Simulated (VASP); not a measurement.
All values below come from PBE GGA, VASP's PBE PAW potentials (set 64) (plane waves; VASP).

VASP input:

File POSCAR:
```
As
1
    3.7241950000    -1.8363760000     0.0000000000
    3.7241950000     1.8363760000     0.0000000000
    2.7524180000     0.0000000000     3.1656810000
As
2
Direct
  0.2270000000   0.2270000000   0.2270000000
  0.7764260000   0.7764260000   0.7730000000
```

**KPOINTS**
```
Automatic mesh
0
Gamma
11 11 10
0 0 0
```

INCAR:
```
SYSTEM=As
PREC=Accurate; ENCUT=750; LREAL=.FALSE.
LASPH=.TRUE.
EDIFF=1E-6; NELM=100; ALGO=Normal
LMAXMIX=4
ISMEAR=1; SIGMA=0.1
GGA=PE
ISIF=2
LWAVE=.FALSE.; LCHARG=.FALSE.
```

POTCAR, in this order: As (PBE.64 set). Program: vasp_std.

Question: Estimate the energy per atom (σ→0), pressure, largest force, band gap (on the k-mesh).

Answer: 
```yaml
energy per atom (σ→0): -4.654 eV/atom
band gap (on the k-mesh): none (metal, semimetal or under 0.01 eV)
pressure: 4.09 GPa
largest_force: 0.396 eV/Å
```

### OSZICAR
```
...
DAV:   4    -0.932649550928E+01   -0.91467E-02   -0.91442E-02  7529   0.236E+00
DAV:   5    -0.932651846368E+01   -0.22954E-04   -0.22954E-04  6933   0.110E-01    0.341E+00
DAV:   6    -0.931329075388E+01    0.13228E-01   -0.73532E-03  6715   0.650E-01    0.206E+00
DAV:   7    -0.930712484597E+01    0.61659E-02   -0.15313E-02  6510   0.976E-01    0.846E-02
DAV:   8    -0.930725713466E+01   -0.13229E-03   -0.51701E-04  6274   0.175E-01    0.347E-02
DAV:   9    -0.930730657865E+01   -0.49444E-04   -0.75548E-05  7034   0.693E-02    0.127E-02
DAV:  10    -0.930730704924E+01   -0.47060E-06   -0.55678E-06  6881   0.164E-02
   1 F= -.93073070E+01 E0= -.93073947E+01  d E =0.262985E-03
```

The crystal is As in a distorted a7 structure: the cell is strained and an atom displaced, which lowers the symmetry from R-3m to C2/m. The cell was not relaxed at this level. The run is one of a series of settings (ENCUT = 750 against the base run), some of them coarse on purpose.
